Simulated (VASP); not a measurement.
Method: PBE GGA, VASP's PBE PAW potentials (set 64) (plane waves; VASP 6.6.1).

The input files of a VASP run:

File KPOINTS:
```
Automatic mesh
0
gamma
 5 5 3
0 0 0
```

**INCAR**
```
SYSTEM = MnAs
PREC = Accurate
ENCUT = 300
EDIFF = 1E-6
NELM = 100
ALGO = Normal
LREAL = .FALSE.
LASPH = .TRUE.
ISMEAR = 0
SIGMA = 0.05
GGA = PE
LMAXMIX = 4
LWAVE = .FALSE.
LCHARG = .FALSE.
ISIF = 3
ISPIN = 2
MAGMOM = 3.5 3.5 0.0 0.0
LORBIT = 11
IBRION = 2
NSW = 50
EDIFFG = -0.01
```

POSCAR:
```
MnAs
1.0
  1.8600000000  -3.2216140000   0.0000000000
  1.8600000000   3.2216140000   0.0000000000
  0.0000000000   0.0000000000   5.7000000000
Mn As
2 2
Cartesian
  0.0000000000   0.0000000000   2.8500000000
  0.0000000000   0.0000000000   0.0000000000
  1.8600000000   1.0738734811   1.4250000000
  1.8600000000  -1.0738734811   4.2750000000
```

POTCAR, in this order: Mn_pv As (PBE.64 set). Program: vasp_std.

What VASP printed:

OSZICAR:
```
...
   1 F= -.28198554E+02 E0= -.28195742E+02  d E =-.281986E+02  mag=     6.5823
       N       E                     dE             d eps       ncg     rms          rms(c)
DAV:   1    -0.298586322104E+02   -0.16601E+01   -0.20829E+01  1084   0.519E+01    0.129E+01
DAV:   2    -0.297637029067E+02    0.94929E-01   -0.14219E+01  1084   0.427E+01    0.135E+01
DAV:   3    -0.282715310479E+02    0.14922E+01   -0.44927E+00  1082   0.255E+01    0.332E+00
DAV:   4    -0.282624252473E+02    0.91058E-02   -0.39568E-01  1060   0.357E+00    0.151E+00
DAV:   5    -0.282478659222E+02    0.14559E-01   -0.72368E-02  1124   0.247E+00    0.557E-01
DAV:   6    -0.282476405747E+02    0.22535E-03   -0.63595E-03  1124   0.706E-01    0.293E-01
DAV:   7    -0.282473026479E+02    0.33793E-03   -0.98319E-04  1126   0.189E-01    0.106E-01
DAV:   8    -0.282472948776E+02    0.77703E-05   -0.11860E-04  1132   0.922E-02    0.420E-02
DAV:   9    -0.282472936136E+02    0.12641E-05   -0.28828E-05  1080   0.335E-02    0.208E-02
DAV:  10    -0.282472933371E+02    0.27648E-06   -0.44994E-06  1002   0.199E-02
   2 F= -.28247293E+02 E0= -.28244952E+02  d E =-.487389E-01  mag=     6.0493
       N       E                     dE             d eps       ncg     rms          rms(c)
DAV:   1    -0.284863206128E+02   -0.23903E+00   -0.30370E+00  1086   0.201E+01    0.465E+00
DAV:   2    -0.284686640702E+02    0.17657E-01   -0.20424E+00  1090   0.171E+01    0.520E+00
DAV:   3    -0.282540462876E+02    0.21462E+00   -0.59441E-01  1090   0.930E+00    0.947E-01
DAV:   4    -0.282510703514E+02    0.29759E-02   -0.37377E-02  1066   0.103E+00    0.468E-01
DAV:   5    -0.282492362636E+02    0.18341E-02   -0.67939E-03  1134   0.794E-01    0.185E-01
DAV:   6    -0.282492582455E+02   -0.21982E-04   -0.54746E-04  1118   0.209E-01    0.106E-01
DAV:   7    -0.282492107761E+02    0.47469E-04   -0.61669E-05  1130   0.616E-02    0.386E-02
DAV:   8    -0.282492131411E+02   -0.23650E-05   -0.10313E-05  1142   0.221E-02    0.115E-02
DAV:   9    -0.282492149348E+02   -0.17937E-05   -0.16078E-06   706   0.109E-02    0.399E-03
DAV:  10    -0.282492135961E+02    0.13387E-05   -0.18071E-07   544   0.286E-03    0.190E-03
DAV:  11    -0.282492130283E+02    0.56787E-06   -0.62599E-08   542   0.168E-03
   3 F= -.28249213E+02 E0= -.28246755E+02  d E =-.506586E-01  mag=     5.9435
       N       E                     dE             d eps       ncg     rms          rms(c)
DAV:   1    -0.282731123744E+02   -0.23899E-01   -0.29096E-01  1076   0.629E+00    0.150E+00
DAV:   2    -0.282741931281E+02   -0.10808E-02   -0.22441E-01  1098   0.570E+00    0.172E+00
DAV:   3    -0.282505709753E+02    0.23622E-01   -0.51546E-02  1090   0.279E+00    0.228E-01
DAV:   4    -0.282501732220E+02    0.39775E-03   -0.35710E-03  1074   0.324E-01    0.159E-01
DAV:   5    -0.282499322318E+02    0.24099E-03   -0.11353E-03  1138   0.288E-01    0.498E-02
DAV:   6    -0.282499314845E+02    0.74731E-06   -0.40188E-05  1068   0.409E-02    0.261E-02
DAV:   7    -0.282499347233E+02   -0.32388E-05   -0.78253E-06  1106   0.176E-02    0.119E-02
DAV:   8    -0.282499356677E+02   -0.94439E-06   -0.13036E-06   730   0.696E-03
   4 F= -.28249936E+02 E0= -.28247479E+02  d E =-.513812E-01  mag=     5.9941
       N       E                     dE             d eps       ncg     rms          rms(c)
DAV:   1    -0.282515805254E+02   -0.16458E-02   -0.20702E-02  1078   0.167E+00    0.391E-01
DAV:   2    -0.282514333253E+02    0.14720E-03   -0.14765E-02  1098   0.146E+00    0.434E-01
DAV:   3    -0.282499909155E+02    0.14424E-02   -0.32861E-03  1090   0.709E-01    0.603E-02
DAV:   4    -0.282499683749E+02    0.22541E-04   -0.22390E-04  1072   0.761E-02    0.416E-02
DAV:   5    -0.282499546760E+02    0.13699E-04   -0.72693E-05  1152   0.776E-02    0.119E-02
DAV:   6    -0.282499553383E+02   -0.66226E-06   -0.22667E-06   912   0.105E-02
   5 F= -.28249955E+02 E0= -.28247545E+02  d E =-.514009E-01  mag=     6.0044
       N       E                     dE             d eps       ncg     rms          rms(c)
DAV:   1    -0.282767699259E+02   -0.26815E-01   -0.56563E-01  1070   0.625E+00    0.130E+00
DAV:   2    -0.282677661393E+02    0.90038E-02   -0.12107E-01  1116   0.413E+00    0.126E+00
DAV:   3    -0.282548841088E+02    0.12882E-01   -0.32566E-02  1088   0.225E+00    0.405E-01
DAV:   4    -0.282535799334E+02    0.13042E-02   -0.42322E-03  1060   0.374E-01    0.193E-01
DAV:   5    -0.282532969504E+02    0.28298E-03   -0.75154E-04  1158   0.277E-01    0.633E-02
DAV:   6    -0.282532890469E+02    0.79035E-05   -0.82655E-05  1102   0.668E-02    0.296E-02
DAV:   7    -0.282533086399E+02   -0.19593E-04   -0.10224E-05  1096   0.225E-02    0.876E-03
DAV:   8    -0.282533096732E+02   -0.10333E-05   -0.90328E-07   582   0.824E-03    0.354E-03
DAV:   9    -0.282533094463E+02    0.22694E-06   -0.27312E-07   544   0.446E-03
   6 F= -.28253309E+02 E0= -.28250578E+02  d E =-.335411E-02  mag=     6.0111
       N       E                     dE             d eps       ncg     rms          rms(c)
DAV:   1    -0.282777525533E+02   -0.24443E-01   -0.54771E-01  1070   0.613E+00    0.130E+00
DAV:   2    -0.282698449828E+02    0.79076E-02   -0.12128E-01  1116   0.413E+00    0.131E+00
DAV:   3    -0.282560447689E+02    0.13800E-01   -0.33848E-02  1094   0.230E+00    0.395E-01
DAV:   4    -0.282548816866E+02    0.11631E-02   -0.41361E-03  1074   0.362E-01    0.195E-01
DAV:   5    -0.282546173092E+02    0.26438E-03   -0.70393E-04  1146   0.270E-01    0.662E-02
DAV:   6    -0.282546222073E+02   -0.48982E-05   -0.79681E-05  1102   0.649E-02    0.289E-02
DAV:   7    -0.282546356016E+02   -0.13394E-04   -0.81746E-06  1116   0.190E-02    0.929E-03
DAV:   8    -0.282546365326E+02   -0.93094E-06   -0.74886E-07   546   0.811E-03
   7 F= -.28254637E+02 E0= -.28251741E+02  d E =-.468119E-02  mag=     6.0210
       N       E                     dE             d eps       ncg     rms          rms(c)
DAV:   1    -0.282557624652E+02   -0.11269E-02   -0.25693E-02  1072   0.132E+00    0.285E-01
DAV:   2    -0.282553778832E+02    0.38458E-03   -0.56824E-03  1116   0.886E-01    0.293E-01
DAV:   3    -0.282547244375E+02    0.65345E-03   -0.16577E-03  1088   0.510E-01    0.874E-02
DAV:   4    -0.282546782467E+02    0.46191E-04   -0.19722E-04  1094   0.760E-02    0.418E-02
DAV:   5    -0.282546680962E+02    0.10151E-04   -0.28750E-05  1152   0.534E-02    0.138E-02
DAV:   6    -0.282546712989E+02   -0.32027E-05   -0.36609E-06   896   0.135E-02    0.580E-03
DAV:   7    -0.282546735104E+02   -0.22115E-05   -0.31499E-07   538   0.417E-03    0.191E-03
DAV:   8    -0.282546737567E+02   -0.24625E-06   -0.65699E-08   538   0.192E-03
   8 F= -.28254674E+02 E0= -.28251791E+02  d E =-.471842E-02  mag=     6.0242
       N       E                     dE             d eps       ncg     rms          rms(c)
DAV:   1    -0.282547201429E+02   -0.46632E-04   -0.10947E-03  1072   0.272E-01    0.586E-02
DAV:   2    -0.282547118388E+02    0.83041E-05   -0.23739E-04  1122   0.180E-01    0.597E-02
DAV:   3    -0.282546816606E+02    0.30178E-04   -0.69140E-05  1092   0.104E-01    0.183E-02
DAV:   4    -0.282546757141E+02    0.59466E-05   -0.84012E-06  1046   0.157E-02    0.845E-03
DAV:   5    -0.282546753354E+02    0.37863E-06   -0.11261E-06   594   0.110E-02
   9 F= -.28254675E+02 E0= -.28251788E+02  d E =-.472000E-02  mag=     6.0235
       N       E                     dE             d eps       ncg     rms          rms(c)
DAV:   1    -0.282599377717E+02   -0.52621E-02   -0.67453E-02  1088   0.296E+00    0.710E-01
DAV:   2    -0.282606352606E+02   -0.69749E-03   -0.48123E-02  1090   0.265E+00    0.841E-01
DAV:   3    -0.282549078173E+02    0.57274E-02   -0.12346E-02  1090   0.138E+00    0.114E-01
DAV:   4    -0.282548140752E+02    0.93742E-04   -0.88207E-04  1080   0.136E-01    0.793E-02
DAV:   5    -0.282547549963E+02    0.59079E-04   -0.22185E-04  1142   0.144E-01    0.229E-02
DAV:   6    -0.282547556352E+02   -0.63891E-06   -0.75068E-06  1068   0.199E-02
  10 F= -.28254756E+02 E0= -.28251814E+02  d E =-.802998E-04  mag=     5.9993
```

### OUTCAR
```
------------------------ aborting loop because EDIFF is reached ----------------------------------------
  FORCE on cell =-STRESS in cart. coord.  units (eV):
  Direction    XX          YY          ZZ          XY          YZ          ZX
  --------------------------------------------------------------------------------------
  Total        0.0143112      0.0143112      0.0126167      0.0000000      0.0000000     -0.0000000
  in kB        0.3546043      0.3546042      0.3126182      0.0000000      0.0000000     -0.0000000
  external PRESSURE =       0.3406089 kB  Pullay stress =       0.0000000 kB
  volume of cell :       64.66
      direct lattice vectors                 reciprocal lattice vectors
     1.851538190 -3.206957722  0.000000000     0.270045740 -0.155911005 -0.000000000
     1.851538190  3.206957722  0.000000000     0.270045740  0.155911005 -0.000000000
     0.000000000  0.000000000  5.444853122    -0.000000000 -0.000000000  0.183659683
 POSITION                                       TOTAL-FORCE (eV/Angst)
 -----------------------------------------------------------------------------------
      0.00000      0.00000      2.72243         0.000000     -0.000000     -0.000000
      0.00000      0.00000      5.44485         0.000000     -0.000000     -0.000000
      1.85154      1.06899      1.36121         0.000000      0.000000     -0.000000
      1.85154     -1.06899      4.08364        -0.000000     -0.000000      0.000000
 -----------------------------------------------------------------------------------
    total drift:                               -0.000000     -0.000000      0.000000
  FREE ENERGIE OF THE ION-ELECTRON SYSTEM (eV)
  ---------------------------------------------------
  free  energy   TOTEN  =       -28.2547556352 eV

  energy  without entropy=      -28.2488720404  energy(sigma->0) =      -28.25181384

 total charge

# of ion       s       p       d       tot
------------------------------------------
    1        0.293   6.268   5.087  11.647
    2        0.293   6.268   5.087  11.647
    3        1.219   1.529   0.058   2.806
    4        1.219   1.529   0.058   2.806
--------------------------------------------------
tot          3.024  15.594  10.289  28.906

 magnetization (x)

# of ion       s       p       d       tot
------------------------------------------
    1        0.032   0.030   2.974   3.036
    2        0.032   0.030   2.974   3.036
    3        0.004  -0.123   0.010  -0.110
    4        0.004  -0.123   0.010  -0.110
--------------------------------------------------
tot          0.072  -0.188   5.967   5.852

 reached required accuracy - stopping structural energy minimisation
```
(Selected blocks of OUTCAR.)

### CONTCAR
```
MnAs
   1.00000000000000
     1.8515381898309726   -3.2069577220795344    0.0000000000000000
     1.8515381898309726    3.2069577220795344    0.0000000000000000
     0.0000000000000000    0.0000000000000000    5.4448531219248926
  Mn              As
     2     2
Direct
     0.0000000000000000    0.0000000000000000    0.5000000000000000
     0.0000000000000000    0.0000000000000000    1.0000000000000000
     0.3333330000000032    0.6666669999999968    0.2500000000000000
     0.6666669999999968    0.3333330000000032    0.7500000000000000
```

At this cut-off the stress carries a Pulay error, which pulls relaxed volumes low. Energy and stress use the plane-wave basis of the starting cell. The moments were started parallel, and other spin orders were not tried in this run.

The structure is a typed MnAs crystal (P6_3/mmc). This run relaxes it. Symmetry was kept, so distortions that lower it aren't found. The k-mesh is coarse (spacing up to 0.39 per Å, 2π included), so the numbers may not be converged in it. The run is one of a series of settings (EDIFFG = -0.01, IBRION = 2, ISIF = 3, NSW = 50 against the base run), some of them coarse on purpose.
